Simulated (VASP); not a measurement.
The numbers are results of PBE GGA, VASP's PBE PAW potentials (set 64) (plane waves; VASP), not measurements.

The input files of a VASP run:

**KPOINTS**
```
Automatic mesh
0
Gamma
 11 11 11
```

File POSCAR:
```
Sb
1.0
  3.4097167762  -2.0216758203  -0.1003197564
  3.4097167762   2.0216758203  -0.1003197564
  2.3087645734   0.0000000000   3.2238021482
Sb
2
Cart
  2.2830323893   0.0000000000   0.7561161788
  6.8451657365  -0.0000000000   2.2670464566
```

**INCAR**
```
! general
SYSTEM  = Sb
PREC    = Accurate
ENCUT   = 500   ! plane-wave cut-off (eV)
LREAL   = .FALSE.   ! projection in real space or not
LASPH   = .TRUE.   ! aspherical one-centre terms

! electronic loop
EDIFF   = 1E-6   ! SCF stop (eV)
NELM    = 100   ! most electronic steps
ALGO    = Normal
LMAXMIX = 4   ! l cut-off of mixed one-centre charges

! smearing
ISMEAR  = 1
SIGMA   = 0.1   ! width (eV)

! functional
GGA     = PE   ! PBE

! ions
IBRION  = 2   ! conjugate gradients
NSW     = 40
ISIF    = 3   ! ions, shape and volume
EDIFFG  = -0.02   ! ionic stop
PSTRESS = 450   ! kbar

! output
LWAVE   = .FALSE.
LCHARG  = .FALSE.
```

POTCAR, in this order: Sb (PBE.64 set). Program: vasp_std.

Output

### OSZICAR
```
...
DAV:   3    -0.548770543129E+01    0.75316E-03   -0.15993E-03  7470   0.247E-01    0.180E-02
DAV:   4    -0.548770961439E+01   -0.41831E-05   -0.52853E-05  7496   0.611E-02    0.122E-02
DAV:   5    -0.548770960880E+01    0.55906E-08   -0.89785E-07  5270   0.895E-03
  20 F= 0.47385760E+01 E0= 0.47388499E+01  d E =-.703727E+00
       N       E                     dE             d eps       ncg     rms          rms(c)
DAV:   1    -0.552378497618E+01   -0.36075E-01   -0.20416E-03  7129   0.286E-01    0.514E-02
DAV:   2    -0.552374828755E+01    0.36689E-04   -0.23429E-05  7259   0.429E-02    0.290E-02
DAV:   3    -0.552372272423E+01    0.25563E-04   -0.21130E-05  6788   0.286E-02    0.646E-03
DAV:   4    -0.552372283450E+01   -0.11027E-06   -0.12315E-07  3614   0.374E-03
  21 F= 0.47289854E+01 E0= 0.47292631E+01  d E =-.959062E-02
       N       E                     dE             d eps       ncg     rms          rms(c)
DAV:   1    -0.562995575604E+01   -0.10623E+00   -0.18416E-02  7106   0.851E-01    0.152E-01
DAV:   2    -0.562964917186E+01    0.30658E-03   -0.21038E-04  7213   0.127E-01    0.854E-02
DAV:   3    -0.562945527400E+01    0.19390E-03   -0.19162E-04  6745   0.859E-02    0.194E-02
DAV:   4    -0.562945553956E+01   -0.26556E-06   -0.11871E-06  6033   0.112E-02
  22 F= 0.47027931E+01 E0= 0.47030632E+01  d E =-.357829E-01
       N       E                     dE             d eps       ncg     rms          rms(c)
DAV:   1    -0.583259213316E+01   -0.20314E+00   -0.73369E-02  7056   0.168E+00    0.298E-01
DAV:   2    -0.583140414795E+01    0.11880E-02   -0.84350E-04  7143   0.253E-01    0.168E-01
DAV:   3    -0.583067319581E+01    0.73095E-03   -0.77232E-04  6714   0.172E-01    0.385E-02
DAV:   4    -0.583067356180E+01   -0.36599E-06   -0.49852E-06  7759   0.224E-02
  23 F= 0.46618859E+01 E0= 0.46621224E+01  d E =-.766901E-01
       N       E                     dE             d eps       ncg     rms          rms(c)
DAV:   1    -0.620130415480E+01   -0.37063E+00   -0.29155E-01  7063   0.331E+00    0.581E-01
DAV:   2    -0.619657362441E+01    0.47305E-02   -0.34581E-03  7081   0.506E-01    0.326E-01
DAV:   3    -0.619372908921E+01    0.28445E-02   -0.32073E-03  6697   0.346E-01    0.760E-02
DAV:   4    -0.619372872863E+01    0.36058E-06   -0.20286E-05  7785   0.450E-02    0.546E-02
DAV:   5    -0.619372238075E+01    0.63479E-05   -0.38239E-06  7042   0.143E-02    0.369E-03
DAV:   6    -0.619372235485E+01    0.25896E-07   -0.71155E-08  3610   0.282E-03
  24 F= 0.46244087E+01 E0= 0.46245705E+01  d E =-.114167E+00
       N       E                     dE             d eps       ncg     rms          rms(c)
DAV:   1    -0.624836642922E+01   -0.54644E-01   -0.77906E-03  7034   0.543E-01    0.938E-02
DAV:   2    -0.624823218206E+01    0.13425E-03   -0.91510E-05  7052   0.827E-02    0.523E-02
DAV:   3    -0.624814693603E+01    0.85246E-04   -0.88491E-05  6704   0.574E-02    0.127E-02
DAV:   4    -0.624814709055E+01   -0.15452E-06   -0.50116E-07  4508   0.746E-03
  25 F= 0.46236312E+01 E0= 0.46238086E+01  d E =-.114945E+00
       N       E                     dE             d eps       ncg     rms          rms(c)
DAV:   1    -0.626131567280E+01   -0.13169E-01   -0.46136E-04  7002   0.135E-01    0.232E-02
DAV:   2    -0.626130655527E+01    0.91175E-05   -0.53893E-06  7099   0.203E-02    0.130E-02
DAV:   3    -0.626129972327E+01    0.68320E-05   -0.53734E-06  6704   0.142E-02    0.314E-03
DAV:   4    -0.626129977393E+01   -0.50665E-07   -0.29976E-08  3481   0.184E-03
  26 F= 0.46236575E+01 E0= 0.46238395E+01  d E =-.114919E+00
       N       E                     dE             d eps       ncg     rms          rms(c)
DAV:   1    -0.626122868666E+01    0.71037E-04   -0.13915E-04  7613   0.785E-02    0.510E-03
DAV:   2    -0.626122852493E+01    0.16173E-06   -0.45969E-06  7213   0.179E-02
  27 F= 0.46235471E+01 E0= 0.46237374E+01  d E =-.110429E-03
       N       E                     dE             d eps       ncg     rms          rms(c)
DAV:   1    -0.626096764120E+01    0.26105E-03   -0.12125E-03  7608   0.230E-01    0.151E-02
DAV:   2    -0.626096617291E+01    0.14683E-05   -0.39893E-05  7280   0.528E-02    0.851E-03
DAV:   3    -0.626096346120E+01    0.27117E-05   -0.70351E-06  7541   0.165E-02    0.982E-04
DAV:   4    -0.626096347176E+01   -0.10555E-07   -0.26955E-07  3595   0.434E-03
  28 F= 0.46232619E+01 E0= 0.46234777E+01  d E =-.395660E-03
       N       E                     dE             d eps       ncg     rms          rms(c)
DAV:   1    -0.626023978229E+01    0.72368E-03   -0.49994E-03  7559   0.465E-01    0.303E-02
DAV:   2    -0.626023465837E+01    0.51239E-05   -0.16442E-04  7283   0.106E-01    0.170E-02
DAV:   3    -0.626022374627E+01    0.10912E-04   -0.27696E-05  7608   0.327E-02    0.193E-03
DAV:   4    -0.626022379955E+01   -0.53282E-07   -0.10547E-06  4198   0.857E-03
  29 F= 0.46228774E+01 E0= 0.46231295E+01  d E =-.780175E-03
       N       E                     dE             d eps       ncg     rms          rms(c)
DAV:   1    -0.625804255272E+01    0.21812E-02   -0.19964E-02  7568   0.927E-01    0.606E-02
DAV:   2    -0.625802228692E+01    0.20266E-04   -0.65617E-04  7294   0.212E-01    0.338E-02
DAV:   3    -0.625797863351E+01    0.43653E-04   -0.10997E-04  7605   0.652E-02    0.387E-03
DAV:   4    -0.625797887960E+01   -0.24609E-06   -0.44085E-06  7289   0.171E-02
  30 F= 0.46227795E+01 E0= 0.46230001E+01  d E =-.877987E-03
       N       E                     dE             d eps       ncg     rms          rms(c)
DAV:   1    -0.625900220022E+01   -0.10236E-02   -0.31463E-03  7512   0.369E-01    0.238E-02
DAV:   2    -0.625899769632E+01    0.45039E-05   -0.10192E-04  7230   0.843E-02    0.134E-02
DAV:   3    -0.625899013312E+01    0.75632E-05   -0.18413E-05  7531   0.265E-02    0.155E-03
DAV:   4    -0.625899016963E+01   -0.36511E-07   -0.70121E-07  3840   0.701E-03
  31 F= 0.46227132E+01 E0= 0.46229628E+01  d E =-.944285E-03
       N       E                     dE             d eps       ncg     rms          rms(c)
DAV:   1    -0.624994199972E+01    0.90481E-02   -0.41433E-04  7336   0.133E-01    0.166E-02
DAV:   2    -0.624993926160E+01    0.27381E-05   -0.76230E-06  7438   0.251E-02    0.933E-03
DAV:   3    -0.624993846820E+01    0.79340E-06   -0.32917E-06  6862   0.112E-02
  32 F= 0.46226529E+01 E0= 0.46229054E+01  d E =-.603054E-04
       N       E                     dE             d eps       ncg     rms          rms(c)
DAV:   1    -0.624355665235E+01    0.63826E-02   -0.20595E-04  7429   0.949E-02    0.108E-02
DAV:   2    -0.624355534563E+01    0.13067E-05   -0.37668E-06  7371   0.178E-02    0.610E-03
DAV:   3    -0.624355519073E+01    0.15490E-06   -0.16286E-06  3888   0.803E-03
  33 F= 0.46226395E+01 E0= 0.46228933E+01  d E =-.737941E-04
       N       E                     dE             d eps       ncg     rms          rms(c)
DAV:   1    -0.624573009258E+01   -0.21747E-02   -0.29249E-04  7580   0.115E-01    0.822E-03
DAV:   2    -0.624572970442E+01    0.38817E-06   -0.98194E-06  7283   0.256E-02
  34 F= 0.46226085E+01 E0= 0.46228667E+01  d E =-.309827E-04
       N       E                     dE             d eps       ncg     rms          rms(c)
DAV:   1    -0.625068880648E+01   -0.49587E-02   -0.14898E-03  7583   0.257E-01    0.174E-02
DAV:   2    -0.625068722393E+01    0.15825E-05   -0.50373E-05  7296   0.579E-02    0.948E-03
DAV:   3    -0.625068300162E+01    0.42223E-05   -0.76104E-06  7368   0.174E-02    0.157E-03
DAV:   4    -0.625068303728E+01   -0.35660E-07   -0.28353E-07  3639   0.433E-03
  35 F= 0.46225935E+01 E0= 0.46228549E+01  d E =-.459798E-04
```

**OUTCAR**
```
------------------------ aborting loop because EDIFF is reached ----------------------------------------
  FORCE on cell =-STRESS in cart. coord.  units (eV):
  Direction    XX          YY          ZZ          XY          YZ          ZX
  --------------------------------------------------------------------------------------
  Total       10.8836401     10.8578209     10.8604152      0.0000000      0.0000000      0.0029761
  in kB      450.4289062    449.3603551    449.4677218      0.0000000      0.0000000      0.1231675
  external PRESSURE =      -0.2476723 kB  Pullay stress =     450.0000000 kB
  volume of cell :       38.71
      direct lattice vectors                 reciprocal lattice vectors
     2.288043548 -2.392332383 -0.695411234     0.200065053 -0.209001058 -0.060744557
     2.288043548  2.392332383 -0.695411234     0.200065053  0.209001058 -0.060744557
     0.982979247  0.000000000  3.237488354     0.085947790  0.000000000  0.282785606
 POSITION                                       TOTAL-FORCE (eV/Angst)
 -----------------------------------------------------------------------------------
      1.38982      0.00000      0.46169        -0.000852      0.000000     -0.000373
      4.16924      0.00000      1.38497         0.000852      0.000000      0.000373
 -----------------------------------------------------------------------------------
    total drift:                                0.000000     -0.000000      0.000000
  FREE ENERGIE OF THE ION-ELECTRON SYSTEM (eV)
  ---------------------------------------------------
  free  energy   TOTEN  =        -6.2506830373 eV

  energy  without entropy=       -6.2498987385  energy(sigma->0) =       -6.25042160
  enthalpy is  TOTEN    =         4.6225934753 eV   P V=       10.8732765126

 reached required accuracy - stopping structural energy minimisation
```
(Selected blocks of OUTCAR.)

### CONTCAR
```
Sb
   1.00000000000000
     2.2880435476693437   -2.3923323830772119   -0.6954112342678953
     2.2880435476693437    2.3923323830772119   -0.6954112342678953
     0.9829792470933277    0.0000000000000000    3.2374883542197517
  Sb
     2
Direct
     0.2500099488507182    0.2500099488507182    0.2500120916020259
     0.7499900511492817    0.7499900511492817    0.7499879083979745
```

File OUTCAR:
```
 val. band max:       13.5593393963   @ k =  -0.1818  -0.4545   0.4545

 cond. band min:      13.6640581843   @ k =  -0.3636   0.2727   0.0000


 Fermi energy:        13.6589603506

 k-point     1 :       0.0000    0.0000    0.0000
  band No.  band energies     occupation
      1      -2.4754      2.00000
      2       9.8309      2.00000
      3      10.5991      2.00000
      4      10.6041      2.00000
      5      10.6083      2.00000
      6      15.6963      0.00000
      7      15.6991      0.00000
      8      22.0974      0.00000
      9      22.1037      0.00000

 k-point     2 :       0.0909    0.0000    0.0000
  band No.  band energies     occupation
      1      -2.3593      2.00000
      2       8.5224      2.00000
      3      10.7330      2.00000
      4      10.7395      2.00000
      5      11.3507      2.00000
      6      15.7805      0.00000
      7      16.5256      0.00000
      8      21.4119      0.00000
      9      21.4213      0.00000

 k-point     3 :       0.1818    0.0000    0.0000
  band No.  band energies     occupation
      1      -2.0109      2.00000
      2       6.6812      2.00000
      3      11.1307      2.00000
      4      11.1371      2.00000
      5      11.9879      2.00000
      6      16.0315      0.00000
      7      18.5184      0.00000
      8      19.9248      0.00000
      9      19.9329      0.00000

 k-point     4 :       0.2727    0.0000    0.0000
  band No.  band energies     occupation
      1      -1.4300      2.00000
      2       4.8606      2.00000
      3      11.7851      2.00000
      4      11.7915      2.00000
      5      12.5969      2.00000
      6      16.4515      0.00000
      7      18.2580      0.00000
      8      18.2630      0.00000
      9      18.2994      0.00000

 k-point     5 :       0.3636    0.0000    0.0000
  band No.  band energies     occupation
      1      -0.6166      2.00000
      2       3.1829      2.00000
      3      12.6839      2.00000
...
```

Energy and stress use the plane-wave basis of the starting cell. Unless said otherwise, spin-orbit coupling is left out, though it shifts the bands of the heavy elements here.

The compound is Sb in the a7 structure. This run relaxes it under an external pressure of 45 GPa. Symmetry was kept, so distortions that lower it aren't found.
